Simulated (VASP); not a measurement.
Here is the system:

```xyz
3
Lattice="0.0000 2.7659 2.7659 2.7659 0.0000 2.7659 2.7659 2.7659 0.0000" Properties=species:S:1:pos:R:3 pbc="T T T"
Na     1.3829     1.3829     1.3829
Na     4.1488     4.1488     4.1488
O      0.0000     0.0000     0.0000
```

All values below come from PBEsol GGA, VASP's PBE PAW potentials (set 64) (plane waves; VASP). Run with 520 eV cut-off, Gaussian smearing of 0.050 eV, potentials Na_pv O.

Problem. Give the energies of bands 8 to 12 at the high-symmetry points, in eV from the valence-band maximum.

Solution. 
```tsv
band	Γ	X	U	L	W
8	-0.01	-1.21	-0.96	-1.45	-0.75
9	-0.01	-0.25	-0.68	-0.04	-0.75
10	-0.01	-0.25	-0.18	-0.04	-0.38
11	1.94	4.65	5.30	6.16	5.40
12	12.88	9.00	8.71	6.53	9.27
```

The gap is indirect, 1.94 eV, from the valence maximum at K-Γ at 0.64 to the conduction minimum at Γ.

The compound is Na2O in the antifluorite structure. It was relaxed first.
